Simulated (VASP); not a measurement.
# Driving VASP from ASE on Al2Au, part 3 of 4

Do ASE scripts that read Al2Au from different structure formats give one answer, and do several routes find one equilibrium volume? All runs use r2SCAN. Left out of this account: 1 further run (self-consistent run: a reference on another mesh). The start is a cell from a database of measured crystal structures.

VASP 6.6.1; r2SCAN; plane waves and PAW (Al, Au).

So far. Step 2 (Self-consistent run (r2SCAN, through ASE)): The pressure is 0.28 GPa and the largest force 0.000 eV/Å. Step 3 (Self-consistent run (r2SCAN, through ASE), try 2): The energy lies +8.54 meV an atom from the first script, since this cell and mesh sample the zone at other points.

## (4) Relaxing cell and atoms (r2SCAN, through ASE)

System of this step: Al2Au. Symmetry: Fm-3m, No. 225, cubic system. Conventional cell: a = 6.000 Å, b = 6.000 Å, c = 6.000 Å, α = 90.00°, β = 90.00°, γ = 90.00°. Nearest to Al lie 4 Au at 2.60 Å. Nearest to Au lie 8 Al at 2.60 Å. Farther neighbours are not listed.

The start need not lie at this functional's minimum. ISIF = 3 frees volume, shape and positions, and EDIFFG sets the threshold on forces and stress at which the search stops.

run.py reads:

```python
import numpy as np
from ase.calculators.vasp import Vasp
from ase import Atoms

atoms = Atoms(['Al', 'Al', 'Au'],
              cell=[[0.0, 3.0, 3.0], [3.0, 0.0, 3.0], [3.0, 3.0, 0.0]],
              scaled_positions=[[0.25, 0.25, 0.25], [0.75, 0.75, 0.75], [0.0, 0.0, 0.0]],
              pbc=True)

calc = Vasp(
    xc='r2scan',
    pp='PBE',
    prec='Accurate',
    encut=400,
    ediff=1e-06,
    nelm=100,
    ismear=-1,
    sigma=0.05,
    lreal=False,
    algo='Normal',
    lasph=True,
    nbands=14,
    lorbit=11,
    lwave=False,
    lcharg=False,
    kpar=4,
    ibrion=2,
    nsw=60,
    isif=3,
    ediffg=-0.01,
    pp_version='64',
    setups={'Al': '', 'Au': ''},
    kpts=(9, 9, 9),
    gamma=True,
    txt='vasp.out',
)
atoms.calc = calc

print("energy (eV):", round(atoms.get_potential_energy(), 6))
print("Fermi level (eV):", round(calc.get_fermi_level(), 4))
print("forces (eV/A):")
print(np.round(atoms.get_forces(), 4))
print("stress (GPa, Voigt, tension positive):", np.round(atoms.get_stress() * 160.21766, 3))
print("cell (A, degrees):", np.round(atoms.cell.cellpar(), 4))
print("volume (A^3):", round(atoms.get_volume(), 4))
print("positions:")
print(np.round(atoms.get_scaled_positions(), 5))
```

PAW data sets: Al and Au (PBE family, release 64).

On the command line:

```
$ export ASE_VASP_COMMAND="mpirun -np 4 vasp_std"
$ python run.py
```

Log:

```text
energy (eV): -65.53876
Fermi level (eV): 7.6911
forces (eV/A):
[[-0. -0.  0.]
 [ 0.  0. -0.]
 [-0. -0. -0.]]
stress (GPa, Voigt, tension positive): [-0.066 -0.066 -0.066 -0.    -0.    -0.   ]
cell (A, degrees): [ 4.2454  4.2454  4.2454 60.     60.     60.    ]
volume (A^3): 54.1043
positions:
[[0.25 0.25 0.25]
 [0.75 0.75 0.75]
 [0.   0.   0.  ]]
```

Elapsed: 60 s, on 4 MPI ranks of AMD EPYC 7R43, shared host; peak memory 0.54 GiB; 3.8 min of CPU time.

ASE turned this into the INCAR:

```
ENCUT = 400.000000
SIGMA = 0.050000
EDIFF = 1.00e-06
EDIFFG = -1.00e-02
ALGO = Normal
METAGGA = R2SCAN
PREC = Accurate
IBRION = 2
ISIF = 3
ISMEAR = -1
KPAR = 4
LORBIT = 11
NBANDS = 14
NELM = 100
NSW = 60
LASPH = .TRUE.
LCHARG = .FALSE.
LWAVE = .FALSE.
LREAL = .FALSE.
```

ASE turned this into the KPOINTS:

```
KPOINTS created by Atomic Simulation Environment
0
Gamma
9 9 9
0 0 0
```

vasp.out:

```text
[banner, memory and clock lines left out]
running    4 mpi-ranks, on    1 nodes
 distrk:  each k-point on    1 cores,    4 groups
 distr:  one band on    1 cores,    1 groups

 POSCAR found type information on POSCAR AlAu
 POSCAR found :  2 types and       3 ions
 [... a notice as in an earlier step ...]

 LDA part: xc-table for (None), standard interpolation
 POSCAR, INCAR and KPOINTS ok, starting setup
 FFT: planning ... GRIDC
 FFT: planning ... GRID_SOFT
 FFT: planning ... GRID
 WAVECAR not read
 entering main loop
       N       E                     dE             d eps       ncg     rms          rms(c)
[... 14 cycles as in an earlier step ...]
   1 F= -.65543929E+02 E0= -.65538686E+02  d E =-.655439E+02
 curvature:   0.00 expect dE= 0.000E+00 dE for cont linesearch  0.000E+00
 trial: gam= 0.00000 g(F)=  0.229E-45 g(S)=  0.426E-03 ort = 0.000E+00 (trialstep = 0.100E+01)
 search vector abs. value=  0.426E-03
 bond charge predicted
       N       E                     dE             d eps       ncg     rms          rms(c)
DAV:   1    -0.655473636602E+02   -0.34341E-02   -0.46780E-02  1118   0.226E+00    0.398E-01
DAV:   2    -0.655439660011E+02    0.33977E-02   -0.10684E-02  1124   0.121E+00    0.127E-01
DAV:   3    -0.655439265899E+02    0.39411E-04   -0.26267E-04  1058   0.128E-01    0.730E-02
DAV:   4    -0.655438935862E+02    0.33004E-04   -0.45646E-05  1082   0.401E-02    0.204E-02
DAV:   5    -0.655438909607E+02    0.26255E-05   -0.86978E-06  1124   0.333E-02    0.929E-03
DAV:   6    -0.655438916235E+02   -0.66280E-06   -0.11857E-06   520   0.120E-02
   2 F= -.65543892E+02 E0= -.65538620E+02  d E =0.373488E-04
 trial-energy change:    0.000037  1 .order   -0.000014   -0.000426    0.000398
 step:   0.4255(harm=  0.5171)  dis= 0.00000  next Energy=   -65.544016 (dE=-0.867E-04)
 bond charge predicted
       N       E                     dE             d eps       ncg     rms          rms(c)
DAV:   1    -0.655451222403E+02   -0.12313E-02   -0.15435E-02  1106   0.130E+00    0.226E-01
DAV:   2    -0.655440250041E+02    0.10972E-02   -0.35614E-03  1130   0.699E-01    0.713E-02
DAV:   3    -0.655440197958E+02    0.52083E-05   -0.88252E-05  1046   0.754E-02    0.402E-02
DAV:   4    -0.655440145917E+02    0.52041E-05   -0.14902E-05  1082   0.229E-02    0.116E-02
DAV:   5    -0.655440154934E+02   -0.90166E-06   -0.28028E-06   866   0.189E-02
   3 F= -.65544015E+02 E0= -.65538760E+02  d E =-.865211E-04
 curvature:  -0.25 expect dE=-0.594E-05 dE for cont linesearch -0.594E-05
 trial: gam=-0.18058 g(F)=  0.240E-45 g(S)=  0.238E-04 ort = 0.101E-03 (trialstep = 0.885E+00)
 search vector abs. value=  0.133E-05
 reached required accuracy - stopping structural energy minimisation
```

Parts of OUTCAR (step 4):

```text
The static configuration has the point symmetry O_h .

 Found     35 irreducible k-points:

   NELECT =      17.0000    total number of electrons

 E-fermi :   7.6911

 k-point     1 :       0.0000    0.0000    0.0000
  band No.  band energies     occupation
    ...
      2       0.7590      2.00000
      3       0.7590      2.00000
      4       0.7590      2.00000
      5       1.7598      2.00000
      6       1.7598      2.00000
      7      10.5763      0.00000
      8      10.7392      0.00000
      9      10.7392      0.00000
     10      10.7392      0.00000
     11      11.8667      0.00000
    ...

 k-point     2 :       0.1111    0.0000    0.0000
  band No.  band energies     occupation
    ...
      2       0.7087      2.00000
      3       0.8022      2.00000
      4       0.8022      2.00000
      5       1.7518      2.00000
      6       1.7518      2.00000
      7       8.6413      0.00000
      8      10.1426      0.00000
      9      10.1426      0.00000
     10      10.7044      0.00000
     11      12.4923      0.00000
    ...

  Total        0.0222291      0.0222291      0.0222291      0.0000000      0.0000000      0.0000000
  in kB        0.6582668      0.6582668      0.6582668      0.0000000      0.0000000      0.0000000
  external PRESSURE =       0.6582668 kB  Pullay stress =       0.0000000 kB

  energy-cutoff  :      400.00
  volume of cell :       54.10
      direct lattice vectors                 reciprocal lattice vectors
     0.000000000  3.001929399  3.001929399    -0.166559547  0.166559547  0.166559547
     3.001929399  0.000000000  3.001929399     0.166559547 -0.166559547  0.166559547
     3.001929399  3.001929399  0.000000000     0.166559547  0.166559547 -0.166559547

 POSITION                                       TOTAL-FORCE (eV/Angst)
 -----------------------------------------------------------------------------------
      1.50096      1.50096      1.50096        -0.000000     -0.000000      0.000000
      4.50289      4.50289      4.50289         0.000000      0.000000     -0.000000
      0.00000      0.00000      0.00000        -0.000000     -0.000000     -0.000000
 -----------------------------------------------------------------------------------
    total drift:                               -0.000000     -0.000000      0.000000

  FREE ENERGIE OF THE ION-ELECTRON SYSTEM (eV)
  ---------------------------------------------------
  free  energy   TOTEN  =       -65.5440154934 eV

  energy  without entropy=      -65.5335051984  energy(sigma->0) =      -65.53876035

 reached required accuracy - stopping structural energy minimisation

 total charge
# of ion       s       p       d       tot
------------------------------------------
    1        0.389   0.370   0.000   0.760
    2        0.389   0.370   0.000   0.760
    3        0.760   0.729   8.531  10.020
--------------------------------------------------
tot          1.539   1.470   8.531  11.539

[... 7 parts as in an earlier step ...]

[... 5 further parts left out ...]
```

The run keeps the 48 symmetry operations of its start, so it cannot find a distortion of lower symmetry.

The forces vanish from the start, and no atom moves.

This step gave:

```
electrons                       : 17
bands                           : 14
irreducible k-points            : 35
free energy (TOTEN)             : -65.5440 eV
energy at zero smearing         : -65.5388 eV
Fermi energy                    : 7.691 eV
pressure                        : 0.06583 GPa
SCF cycles over all ionic steps : 25
```

It ends with forces that vanish by symmetry and a pressure of 0.07 GPa.

## (5) Energy against volume, from ASE (r2SCAN)

An ASE loop scales the volume and fits the energies, which gives the bulk modulus from energies alone.

run.py reads:

```python
import numpy as np
from ase.calculators.vasp import Vasp
from ase.io import read
from ase.eos import EquationOfState
from ase.units import GPa

atoms = read('Al2Au.cif')

calc = Vasp(
    xc='r2scan',
    pp='PBE',
    prec='Accurate',
    encut=400,
    ediff=1e-06,
    nelm=100,
    ismear=-1,
    sigma=0.05,
    lreal=False,
    algo='Normal',
    lasph=True,
    nbands=14,
    lorbit=11,
    lwave=False,
    lcharg=False,
    kpar=4,
    isif=2,
    pp_version='64',
    setups={'Al': '', 'Au': ''},
    kpts=(9, 9, 9),
    gamma=True,
    txt='vasp.out',
)
atoms.calc = calc

cell, volumes, energies = atoms.get_cell(), [], []
for x in [0.94, 0.96, 0.98, 1.0, 1.02, 1.04, 1.06]:
    atoms.set_cell(cell * x ** (1 / 3), scale_atoms=True)
    volumes.append(atoms.get_volume())
    energies.append(atoms.get_potential_energy())
    print(f"{x:.2f}  V = {volumes[-1]:.4f} A^3  E = {energies[-1]:.6f} eV")
v0, e0, b0 = EquationOfState(volumes, energies, eos="birchmurnaghan").fit()
print(f"V0 = {v0:.4f} A^3  E0 = {e0:.6f} eV  B0 = {b0 / GPa:.2f} GPa")
```

Al2Au.cif reads:

```cif
data_Al2Au
_cell_length_a 4.24264069
_cell_length_b 4.24264069
_cell_length_c 4.24264069
_cell_angle_alpha 60.00000000
_cell_angle_beta 60.00000000
_cell_angle_gamma 60.00000000
_space_group_name_H-M_alt 'P1'
_space_group_name_Hall 'P 1'
_space_group_IT_number 1
loop_
_space_group_symop_operation_xyz
'x,y,z'
loop_
_atom_site_label
_atom_site_type_symbol
_atom_site_symmetry_multiplicity
_atom_site_Wyckoff_symbol
_atom_site_fract_x
_atom_site_fract_y
_atom_site_fract_z
_atom_site_occupancy
Al1 Al 1 a 0.2500000000 0.2500000000 0.2500000000 1
Al2 Al 1 a 0.7500000000 0.7500000000 0.7500000000 1
Au1 Au 1 a 0.0000000000 0.0000000000 0.0000000000 1
```

Log:

```text
0.94  V = 50.7600 A^3  E = -65.450663 eV
0.96  V = 51.8400 A^3  E = -65.499724 eV
0.98  V = 52.9200 A^3  E = -65.528308 eV
1.00  V = 54.0000 A^3  E = -65.538686 eV
1.02  V = 55.0800 A^3  E = -65.532746 eV
1.04  V = 56.1600 A^3  E = -65.512308 eV
1.06  V = 57.2400 A^3  E = -65.478881 eV
V0 = 54.1277 A^3  E0 = -65.538788 eV  B0 = 119.28 GPa
```

Wall time 3.9 min (4 MPI ranks); peak memory 0.52 GiB; 15 min of CPU time.

The INCAR that ASE wrote:

```
ENCUT = 400.000000
SIGMA = 0.050000
EDIFF = 1.00e-06
ALGO = Normal
METAGGA = R2SCAN
PREC = Accurate
ISIF = 2
ISMEAR = -1
KPAR = 4
LORBIT = 11
NBANDS = 14
NELM = 100
LASPH = .TRUE.
LCHARG = .FALSE.
LWAVE = .FALSE.
LREAL = .FALSE.
```

ASE turned this into the KPOINTS:

```
KPOINTS created by Atomic Simulation Environment
0
Gamma
9 9 9
0 0 0
```

vasp.out (the last of its runs):

```text
[banner, memory and clock lines left out]
running    4 mpi-ranks, on    1 nodes
 distrk:  each k-point on    1 cores,    4 groups
 distr:  one band on    1 cores,    1 groups

 POSCAR found type information on POSCAR AlAu
 POSCAR found :  2 types and       3 ions
 [... a notice as in an earlier step ...]

 LDA part: xc-table for (None), standard interpolation
 POSCAR, INCAR and KPOINTS ok, starting setup
 FFT: planning ... GRIDC
 FFT: planning ... GRID_SOFT
 FFT: planning ... GRID
 WAVECAR not read
 WARNING: random wavefunctions but no delay for mixing, default for NELMDL
 entering main loop
       N       E                     dE             d eps       ncg     rms          rms(c)
DAV:   1    -0.114747160323E+02   -0.11475E+02   -0.61899E+03  1020   0.831E+02
DAV:   2    -0.696391150951E+02   -0.58164E+02   -0.52947E+02  1142   0.165E+02
DAV:   3    -0.708287436276E+02   -0.11896E+01   -0.11793E+01  1288   0.232E+01
DAV:   4    -0.708384233407E+02   -0.96797E-02   -0.96762E-02  1130   0.242E+00
DAV:   5    -0.708386078822E+02   -0.18454E-03   -0.18454E-03  1256   0.353E-01    0.950E+00
DAV:   6    -0.655699319972E+02    0.52687E+01   -0.75863E+00  1112   0.295E+01    0.560E+00
DAV:   7    -0.654848839033E+02    0.85048E-01   -0.33650E-01  1028   0.638E+00    0.236E+00
DAV:   8    -0.654859191988E+02   -0.10353E-02   -0.56287E-02  1178   0.181E+00    0.544E-01
DAV:   9    -0.654843073944E+02    0.16118E-02   -0.16889E-02  1154   0.150E+00    0.169E-01
DAV:  10    -0.654844978118E+02   -0.19042E-03   -0.57930E-04  1148   0.181E-01    0.124E-01
DAV:  11    -0.654844608935E+02    0.36918E-04   -0.15346E-04  1154   0.114E-01    0.165E-02
DAV:  12    -0.654844669850E+02   -0.60915E-05   -0.40848E-06  1220   0.161E-02    0.531E-03
DAV:  13    -0.654844655912E+02    0.13937E-05   -0.62538E-07   706   0.596E-03    0.773E-04
DAV:  14    -0.654844653304E+02    0.26087E-06   -0.24078E-08   580   0.136E-03
   1 F= -.65484465E+02 E0= -.65478881E+02  d E =-.111679E-01
```

Parts of OUTCAR (step 5):

```text
   ENCUT  =  400.0 eV  29.40 Ry    5.42 a.u.   7.05  7.05  7.05*2*pi/ulx,y,z

   NELECT =      17.0000    total number of electrons

 E-fermi :   7.0714

 k-point     1 :       0.0000    0.0000    0.0000
  band No.  band energies     occupation
    ...
      2       0.4396      2.00000
      3       0.4396      2.00000
      4       0.4396      2.00000
      5       1.3791      2.00000
      6       1.3791      2.00000
      7       9.5067      0.00000
      8      10.0878      0.00000
      9      10.0878      0.00000
     10      10.0878      0.00000
     11      10.9681      0.00000
    ...

  Total       -2.0931158     -2.0931158     -2.0931158     -0.0000000     -0.0000000     -0.0000000
  in kB      -58.5873985    -58.5873985    -58.5873985     -0.0000000     -0.0000000     -0.0000000
  external PRESSURE =     -58.5873985 kB  Pullay stress =       0.0000000 kB

 POSITION                                       TOTAL-FORCE (eV/Angst)
 -----------------------------------------------------------------------------------
      2.16293      1.24877      0.88301        -0.000000     -0.000000     -0.000000
      6.48878      3.74630      2.64903         0.000000      0.000000      0.000000
      0.00000      0.00000      0.00000        -0.000000      0.000000     -0.000000
 -----------------------------------------------------------------------------------
    total drift:                                0.000000      0.000000     -0.000000

  FREE ENERGIE OF THE ION-ELECTRON SYSTEM (eV)
  ---------------------------------------------------
  free  energy   TOTEN  =       -65.4844653304 eV

  energy  without entropy=      -65.4732973911  energy(sigma->0) =      -65.47888136

[... 3 parts as in an earlier step ...]

[... 13 further parts left out ...]
```

This step gave:

* bulk modulus: 119.3 GPa
* equilibrium volume of the fit: 18.04 Å³/atom

The fitted volume lies +0.04 % from the relaxed one.

## (6) Relaxation driven by ASE (r2SCAN)

Here ASE drives the relaxation and calls VASP for forces and stress at each step.

run.py reads:

```python
import numpy as np
from ase.calculators.vasp import Vasp
from ase import Atoms
from ase.optimize import BFGS
from ase.filters import FrechetCellFilter

atoms = Atoms(['Al', 'Al', 'Au'],
              cell=[[0.0, 3.0, 3.0], [3.0, 0.0, 3.0], [3.0, 3.0, 0.0]],
              scaled_positions=[[0.25, 0.25, 0.25], [0.75, 0.75, 0.75], [0.0, 0.0, 0.0]],
              pbc=True)

calc = Vasp(
    xc='r2scan',
    pp='PBE',
    prec='Accurate',
    encut=400,
    ediff=1e-06,
    nelm=100,
    ismear=-1,
    sigma=0.05,
    lreal=False,
    algo='Normal',
    lasph=True,
    nbands=14,
    lorbit=11,
    lwave=False,
    lcharg=False,
    kpar=4,
    isif=2,
    pp_version='64',
    setups={'Al': '', 'Au': ''},
    kpts=(9, 9, 9),
    gamma=True,
    txt='vasp.out',
)
atoms.calc = calc

BFGS(FrechetCellFilter(atoms)).run(fmax=0.02, steps=30)
print("cell (A, degrees):", np.round(atoms.cell.cellpar(), 4))
print("volume (A^3):", round(atoms.get_volume(), 4))
print("energy (eV):", round(atoms.get_potential_energy(), 6))
print("Fermi level (eV):", round(calc.get_fermi_level(), 4))
print("forces (eV/A):")
print(np.round(atoms.get_forces(), 4))
print("stress (GPa, Voigt, tension positive):", np.round(atoms.get_stress() * 160.21766, 3))
```

Log:

```text
Step     Time          Energy          fmax
BFGS:    0 --:--:--      -65.543929        0.031327
BFGS:    1 --:--:--      -65.543980        0.025288
BFGS:    2 --:--:--      -65.544055        0.000021
cell (A, degrees): [ 4.2459  4.2459  4.2459 60.     60.     60.    ]
volume (A^3): 54.1255
energy (eV): -65.538797
Fermi level (eV): 7.6866
forces (eV/A):
[[-0. -0.  0.]
 [ 0.  0. -0.]
 [ 0.  0. -0.]]
stress (GPa, Voigt, tension positive): [-0. -0. -0. -0. -0.  0.]
```

Run time: 97 s. Hardware: 4 MPI ranks; peak memory 0.52 GiB.

ASE turned this into the INCAR:

```
ENCUT = 400.000000
SIGMA = 0.050000
EDIFF = 1.00e-06
ALGO = Normal
METAGGA = R2SCAN
PREC = Accurate
ISIF = 2
ISMEAR = -1
KPAR = 4
LORBIT = 11
NBANDS = 14
NELM = 100
LASPH = .TRUE.
LCHARG = .FALSE.
LWAVE = .FALSE.
LREAL = .FALSE.
```

The KPOINTS that ASE wrote:

```
KPOINTS created by Atomic Simulation Environment
0
Gamma
9 9 9
0 0 0
```

vasp.out (the last of its runs):

```text
[... set-up lines as in an earlier step ...]
 entering main loop
       N       E                     dE             d eps       ncg     rms          rms(c)
DAV:   1    -0.700368344748E+01   -0.70037E+01   -0.62169E+03  1020   0.833E+02
DAV:   2    -0.695098684064E+02   -0.62506E+02   -0.56614E+02  1176   0.172E+02
DAV:   3    -0.708780843162E+02   -0.13682E+01   -0.13628E+01  1280   0.249E+01
DAV:   4    -0.708883699802E+02   -0.10286E-01   -0.10285E-01  1130   0.254E+00
DAV:   5    -0.708885682028E+02   -0.19822E-03   -0.19822E-03  1284   0.362E-01    0.101E+01
DAV:   6    -0.656309628110E+02    0.52576E+01   -0.76345E+00  1106   0.299E+01    0.556E+00
DAV:   7    -0.655477528693E+02    0.83210E-01   -0.32820E-01  1064   0.626E+00    0.239E+00
DAV:   8    -0.655452470301E+02    0.25058E-02   -0.48285E-02  1148   0.166E+00    0.537E-01
DAV:   9    -0.655439819163E+02    0.12651E-02   -0.15134E-02  1208   0.142E+00    0.183E-01
DAV:  10    -0.655441135130E+02   -0.13160E-03   -0.50531E-04  1142   0.174E-01    0.137E-01
DAV:  11    -0.655440482795E+02    0.65233E-04   -0.16172E-04  1202   0.118E-01    0.172E-02
DAV:  12    -0.655440570452E+02   -0.87657E-05   -0.46119E-06  1184   0.172E-02    0.568E-03
DAV:  13    -0.655440555361E+02    0.15091E-05   -0.55293E-07   772   0.558E-03    0.929E-04
DAV:  14    -0.655440549625E+02    0.57365E-06   -0.22194E-08   562   0.132E-03
   1 F= -.65544055E+02 E0= -.65538797E+02  d E =-.105151E-01
```

Parts of OUTCAR (step 6):

```text
   NELECT =      17.0000    total number of electrons

 E-fermi :   7.6866

 k-point     1 :       0.0000    0.0000    0.0000
  band No.  band energies     occupation
    ...
      2       0.7569      2.00000
      3       0.7569      2.00000
      4       0.7569      2.00000
      5       1.7574      2.00000
      6       1.7574      2.00000
      7      10.5685      0.00000
      8      10.7346      0.00000
      9      10.7346      0.00000
     10      10.7346      0.00000
     11      11.8603      0.00000
    ...

  Total        0.0000637      0.0000637      0.0000637      0.0000000      0.0000000      0.0000000
  in kB        0.0018863      0.0018863      0.0018863      0.0000000      0.0000000      0.0000000
  external PRESSURE =       0.0018863 kB  Pullay stress =       0.0000000 kB

 POSITION                                       TOTAL-FORCE (eV/Angst)
 -----------------------------------------------------------------------------------
      1.50116      1.50116      1.50116        -0.000000     -0.000000      0.000000
      4.50348      4.50348      4.50348         0.000000      0.000000     -0.000000
      0.00000      0.00000      0.00000         0.000000      0.000000     -0.000000
 -----------------------------------------------------------------------------------
    total drift:                               -0.000000     -0.000000      0.000000

  FREE ENERGIE OF THE ION-ELECTRON SYSTEM (eV)
  ---------------------------------------------------
  free  energy   TOTEN  =       -65.5440549625 eV

  energy  without entropy=      -65.5335398849  energy(sigma->0) =      -65.53879742

[... 4 parts as in an earlier step ...]

[... 13 further parts left out ...]
```

This step gave:

```yaml
optimizer_steps: 2
volume_after_bfgs: 18.04 Å³/atom
```

## (7) The runs together

```
                                                run  atoms   mesh  energy (eV/atom)  pressure (GPa)
               ASE, structure typed into the script      3  9×9×9         -21.84623           0.279
ASE, structure read from a CIF with its space group     12  4×4×4         -21.83769           0.424
```

(Continued in part 4 of 4.)

[Lines on the potential files, build, host, timing and source positions are cut from VASP's logs without a mark.]

[Logs are printed without paths, hosts, clocks, repeated set-up lines and the standing remarks that a program may print on its own settings, such as how far it seeks lower states.]

[Hosts, paths, dates, database ids (printed as entryN), source tags and the programs' standing remarks are cut or masked in the printed files.]

[A measured line is paired with the nearest computed mode of its activity, which favours agreement.]

[In band tables of VASP the shares of atoms and orbitals are scaled to a sum of 1 inside the atoms' spheres.]
